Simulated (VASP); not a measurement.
**BaZrO3 in VASP 6.6.1, single-point calculation**

INCAR

```
PREC = Accurate
LWAVE = .FALSE.
EDIFF = 1E-7
LCHARG = .FALSE.
NELM = 83
GGA = PE
NSW = 0
NBANDS = 28
ISMEAR = -1
ISIF = 2
NELECT = 44
LREAL = .FALSE.
IBRION = -1
LASPH = .TRUE.
ENCUT = 520
SIGMA = 0.02
```

KPOINTS

```
KPOINTS created by Atomic Simulation Environment
0
Gamma
6 6 6
0 0 0
```

POSCAR

```
Ba Zr O
 1.0000000000000000
     4.2053549142000000    0.0000000000000000    0.0000000000000000
     0.0000000000000000    4.2053549142000000    0.0000000000000000
     0.0000000000000000    0.0000000000000000    4.2474084633000002
 Ba  Zr  O
   1   1   3
Cartesian
  0.0000000000000000  0.0000000000000000  0.0000000000000000
  2.1026774571000004  2.1026774571000004  2.1237042316500006
  2.1026774571000004  2.1026774571000004  0.0000000000000000
  2.1026774571000004  0.0000000000000000  2.1237042316500006
  0.0000000000000000  2.1026774571000004  2.1237042316500006
```

The recommended PBE PAW datasets give the neutral cell 40 valence electrons.

Command

```
mpirun -np 1 vasp_std
```

OSZICAR

```
N       E                     dE             d eps       ncg     rms          rms(c)
DAV:   1     0.383020929800E+03    0.38302E+03   -0.24652E+04  2240   0.156E+03
DAV:   2     0.893170256134E+01   -0.37409E+03   -0.36737E+03  2816   0.382E+02
DAV:   3    -0.128645343372E+02   -0.21796E+02   -0.21392E+02  3480   0.864E+01
DAV:   4    -0.136485082373E+02   -0.78397E+00   -0.77137E+00  3116   0.126E+01
DAV:   5    -0.136649149587E+02   -0.16407E-01   -0.16354E-01  3180   0.154E+00    0.298E+01
DAV:   6    -0.821211156840E+01    0.54528E+01   -0.46726E+01  2472   0.376E+01    0.176E+01
DAV:   7    -0.785638741632E+01    0.35572E+00   -0.40818E+00  3016   0.106E+01    0.991E+00
DAV:   8    -0.790494347946E+01   -0.48556E-01   -0.14010E+00  2780   0.526E+00    0.575E+00
DAV:   9    -0.780848490752E+01    0.96459E-01   -0.47976E-01  2732   0.331E+00    0.748E-01
DAV:  10    -0.779869879444E+01    0.97861E-02   -0.73666E-02  3000   0.118E+00    0.247E-01
DAV:  11    -0.779880216841E+01   -0.10337E-03   -0.14162E-03  3088   0.205E-01    0.224E-01
DAV:  12    -0.779879808195E+01    0.40865E-05   -0.63756E-04  2788   0.184E-01    0.183E-01
DAV:  13    -0.779879717198E+01    0.90997E-06   -0.47785E-04  3000   0.139E-01    0.109E-01
DAV:  14    -0.779877977834E+01    0.17394E-04   -0.41549E-05  2696   0.387E-02    0.662E-02
DAV:  15    -0.779877331383E+01    0.64645E-05   -0.14762E-05  2728   0.253E-02    0.263E-02
DAV:  16    -0.779877180613E+01    0.15077E-05   -0.64486E-06  3032   0.156E-02    0.119E-02
DAV:  17    -0.779877147729E+01    0.32885E-06   -0.86236E-07  2804   0.602E-03    0.268E-03
DAV:  18    -0.779877149033E+01   -0.13038E-07   -0.65188E-08  1380   0.186E-03
   1 F= -.77987715E+01 E0= -.77917440E+01  d E =-.140551E-01
```

From OUTCAR

```
k-points           NKPTS =     40   k-points in BZ     NKDIM =     40   number of bands    NBANDS=     28

   NELECT =      44.0000    total number of electrons

   dimension x,y,z NGX =    32 NGY =   32 NGZ =   32
   dimension x,y,z NGXF=    64 NGYF=   64 NGZF=   64

  energy-cutoff  :      520.00
  volume of cell :       75.12
      direct lattice vectors                 reciprocal lattice vectors
     4.205354914  0.000000000  0.000000000     0.237792058  0.000000000  0.000000000
     0.000000000  4.205354914  0.000000000     0.000000000  0.237792058  0.000000000
     0.000000000  0.000000000  4.247408463     0.000000000  0.000000000  0.235437681

 k-points in reciprocal lattice and weights: KPOINTS created by Atomic Simulation Env
   0.00000000  0.00000000  0.00000000       0.005
   0.16666667  0.00000000  0.00000000       0.019
   0.33333333  0.00000000  0.00000000       0.019
   0.50000000  0.00000000  0.00000000       0.009
   0.16666667  0.16666667  0.00000000       0.019
   0.33333333  0.16666667  0.00000000       0.037
   0.50000000  0.16666667  0.00000000       0.019
   0.33333333  0.33333333  0.00000000       0.019
   ...

 E-fermi :   8.9530

 k-point     1 :       0.0000    0.0000    0.0000
  band No.  band energies     occupation
      1     -41.3623      2.00000
      2     -22.0721      2.00000
      3     -19.7973      2.00000
      4     -19.7973      2.00000
      5     -19.7593      2.00000
      6     -13.2190      2.00000
      7     -12.9083      2.00000
      8     -12.8489      2.00000
      9      -7.3065      2.00000
     10      -7.2699      2.00000
     11      -7.2699      2.00000
     12       1.6965      2.00000
     13       1.7407      2.00000
     14       1.7407      2.00000
     15       2.0272      2.00000
     16       2.0618      2.00000
     17       2.0618      2.00000
     18       3.0378      2.00000
     19       3.0572      2.00000
     20       3.0572      2.00000
     21       6.9239      2.00000
     22       6.9239      2.00000
     23       6.9274      2.00000
     24       6.9790      2.00000
     25       6.9828      2.00000
     26       7.9847      2.00000
     27      11.6894      0.00000
     28      11.7021      0.00000

 k-point     2 :       0.1667    0.0000    0.0000
  band No.  band energies     occupation
      1     -41.3611      2.00000
      2     -22.0651      2.00000
      3     -19.8926      2.00000
      4     -19.7948      2.00000
      5     -19.7568      2.00000
      6     -13.2057      2.00000
      7     -12.8566      2.00000
      8     -12.6821      2.00000
      9      -7.2888      2.00000
     10      -7.2516      2.00000
     11      -7.2257      2.00000
     12       1.3924      2.00000
     13       1.5822      2.00000
     14       1.6372      2.00000
     15       1.8072      2.00000
     16       1.8126      2.00000
     17       1.8271      2.00000
     18       2.3167      2.00000
     19       2.9737      2.00000
     20       2.9951      2.00000
     21       7.0683      2.00000
     22       7.4027      2.00000
     23       7.4714      2.00000
     24       7.5428      2.00000
     25       7.5929      2.00000
     26       8.6381      2.00000
     27      11.2848      0.00000
     28      11.7684      0.00000

 ...

  Total       42.3249967     42.3249967     42.0324874      0.0000000      0.0000000     -0.0000000
  in kB      902.7722027    902.7722027    896.5331193      0.0000000      0.0000000     -0.0000000
  external PRESSURE =     900.6925082 kB  Pullay stress =       0.0000000 kB

 POSITION                                       TOTAL-FORCE (eV/Angst)
 -----------------------------------------------------------------------------------
      0.00000      0.00000      0.00000         0.000000      0.000000      0.000000
      2.10268      2.10268      2.12370         0.000000      0.000000      0.000000
      2.10268      2.10268      0.00000         0.000000      0.000000      0.000000
      2.10268      0.00000      2.12370         0.000000      0.000000      0.000000
      0.00000      2.10268      2.12370         0.000000      0.000000      0.000000
 -----------------------------------------------------------------------------------
    total drift:                                0.000000     -0.000000     -0.000000

  FREE ENERGIE OF THE ION-ELECTRON SYSTEM (eV)
  ---------------------------------------------------
  free  energy   TOTEN  =        -7.7987714903 eV

  energy  without entropy=       -7.7847164401  energy(sigma->0) =       -7.79174397
```

It converged. Results: pressure 90.1 GPa.

These settings aren't sound, so the numbers aren't properties of the crystal.

The fault: wrong number of electrons.

On sound settings PBE gives a gap of 3.12 eV on its mesh and a pressure of 1.8 GPa for the intended cell.

The run took about 74 s on one core of a shared host (Intel Xeon Platinum 8488C) and held 0.23 GiB at most.
